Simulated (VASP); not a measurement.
Level of theory: PBE GGA, VASP's PBE PAW potentials (set 64) (plane waves; VASP).

Input for VASP

File POSCAR:
```
Sr(211) slab
1
   10.4258731184     0.0000000000     0.0000000000
    0.0000000000     4.2563446135     0.0000000000
    0.0000000000     0.0000000000    24.6800524978
Sr
8
Direct
  0.8282946860   0.2500000000   0.3282857101
  0.1630346734   0.7500000000   0.3759708478
  0.5020850353   0.2500000000   0.4258006185
  0.8329783578   0.7500000000   0.4744864877
  0.1670216422   0.2500000000   0.5255135123
  0.4979149647   0.7500000000   0.5741993815
  0.8369653266   0.2500000000   0.6240291522
  0.1717053140   0.7500000000   0.6717142899
```

**INCAR**
```
SYSTEM = Sr(211) slab
PREC = Normal
ENCUT = 400
EDIFF = 1E-6
NELM = 100
ALGO = Normal
LREAL = .FALSE.
LASPH = .TRUE.
ISMEAR = 1
SIGMA = 0.1
GGA = PE
LMAXMIX = 4
LWAVE = .FALSE.
LCHARG = .FALSE.
NELMIN = 4
LDIPOL = .TRUE.
IDIPOL = 3
DIPOL = 0.5 0.5 0.5
LVHAR = .TRUE.
LORBIT = 11
```

KPOINTS:
```
Automatic mesh
0
Gamma
3 7 1
0 0 0
```

POTCAR, in this order: Sr_sv (PBE.64 set). Program: vasp_std. Read from the step before: WAVECAR.

**Question.** Predict the energy per atom (σ→0), band gap (on the k-mesh).

**Answer.** 
```
Item                                                         Value
------------------------  ----------------------------------------
energy per atom (σ→0)                               -1.362 eV/atom
band gap (on the k-mesh)  none (metal, semimetal or under 0.01 eV)
```

**OSZICAR**
```
       N       E                     dE             d eps       ncg     rms          rms(c)
DAV:   1    -0.108994535810E+02   -0.10899E+02   -0.17866E-05   736   0.879E-03    0.752E-03
DAV:   2    -0.108994530471E+02    0.53392E-06   -0.32439E-06   712   0.478E-03    0.326E-03
DAV:   3    -0.108994529931E+02    0.53984E-07   -0.47580E-07   576   0.280E-03    0.172E-03
DAV:   4    -0.108994529430E+02    0.50114E-07   -0.27082E-07   576   0.182E-03
   1 F= -.10899453E+02 E0= -.10897289E+02  d E =-.649251E-02
```

The cell is a thin slab with vacuum, built from Sr (fcc): (211) face.
